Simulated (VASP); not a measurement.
Calculation: PBE GGA, VASP's PBE PAW potentials (set 64) (plane waves; VASP).

VASP input:

### INCAR
```
SYSTEM  =  CuZn
PREC  =  Accurate; ENCUT  =  300; LREAL  =  .FALSE.
LASPH  =  .TRUE.
EDIFF  =  1E-6; NELM  =  100; ALGO  =  Normal
LMAXMIX  =  4
ISMEAR  =  -1; SIGMA  =  0.05
GGA  =  PE
ISIF  =  2
LWAVE  =  .FALSE.; LCHARG  =  .FALSE.
```

**POSCAR**
```
CuZn
1
    2.9500000000     0.0000000000     0.0000000000
    0.0000000000     2.9500000000     0.0000000000
    0.0000000000     0.0000000000     2.9500000000
Zn Cu
1 1
Direct
  0.5012280000   0.4943850000   0.5107480000
 -0.0012280000   0.0056150000  -0.0107480000
```

KPOINTS:
```
Automatic mesh
0
Gamma
8 8 8
0.5 0.5 0.5
```

POTCAR, in this order: Zn Cu (PBE.64 set). Program: vasp_std.

Output

**OSZICAR**
```
       N       E                     dE             d eps       ncg     rms          rms(c)
DAV:   1     0.874686763863E+02    0.87469E+02   -0.83585E+03  8117   0.170E+03
DAV:   2    -0.410053284235E+01   -0.91569E+02   -0.89116E+02  7715   0.275E+02
DAV:   3    -0.605090691577E+01   -0.19504E+01   -0.19469E+01  9341   0.535E+01
DAV:   4    -0.606225532889E+01   -0.11348E-01   -0.11348E-01  8835   0.359E+00
DAV:   5    -0.606240100607E+01   -0.14568E-03   -0.14568E-03  9883   0.433E-01    0.956E+00
DAV:   6    -0.593039786755E+01    0.13200E+00   -0.17171E+01  8119   0.103E+02    0.608E+00
DAV:   7    -0.498728110565E+01    0.94312E+00   -0.39268E+00  8139   0.102E+02    0.224E+00
DAV:   8    -0.499020494949E+01   -0.29238E-02   -0.19405E-01 10746   0.603E+00    0.129E+00
DAV:   9    -0.498032684956E+01    0.98781E-02   -0.22347E-02  9285   0.373E+00    0.486E-02
DAV:  10    -0.498033974784E+01   -0.12898E-04   -0.51991E-04 11212   0.361E-01    0.247E-02
DAV:  11    -0.498034033665E+01   -0.58881E-06   -0.18264E-05 10856   0.986E-02    0.122E-02
DAV:  12    -0.498033945893E+01    0.87772E-06   -0.87244E-07  5793   0.278E-02
   1 F= -.49803395E+01 E0= -.49787186E+01  d E =-.324166E-02
```

### OUTCAR
```
------------------------ aborting loop because EDIFF is reached ----------------------------------------
  FORCE on cell =-STRESS in cart. coord.  units (eV):
  Direction    XX          YY          ZZ          XY          YZ          ZX
  --------------------------------------------------------------------------------------
  Total        0.1578253      0.1460148      0.1148346     -0.0042635     -0.0387345      0.0084685
  in kB        9.8496607      9.1125797      7.1666699     -0.2660774     -2.4173694      0.5285065
  external PRESSURE =       8.7096368 kB  Pullay stress =       0.0000000 kB
  volume of cell :       25.67
      direct lattice vectors                 reciprocal lattice vectors
     2.950000000  0.000000000  0.000000000     0.338983051  0.000000000  0.000000000
     0.000000000  2.950000000  0.000000000     0.000000000  0.338983051  0.000000000
     0.000000000  0.000000000  2.950000000     0.000000000  0.000000000  0.338983051
 POSITION                                       TOTAL-FORCE (eV/Angst)
 -----------------------------------------------------------------------------------
      1.47862      1.45844      1.50671        -0.034416      0.156664     -0.296647
      2.94638      0.01656      2.91829         0.034416     -0.156664      0.296647
 -----------------------------------------------------------------------------------
    total drift:                                0.000426     -0.002242      0.002036
  FREE ENERGIE OF THE ION-ELECTRON SYSTEM (eV)
  ---------------------------------------------------
  free  energy   TOTEN  =        -4.9803394589 eV

  energy  without entropy=       -4.9770977984  energy(sigma->0) =       -4.97871863
```
(Selected blocks of OUTCAR.)

At this cut-off the stress carries a Pulay error, which pulls relaxed volumes low.

The structure is a typed CuZn crystal. The cell was not relaxed at this level, atoms are displaced from their ideal sites. The electron count is odd and the run is not spin-polarised, which forces a metal.
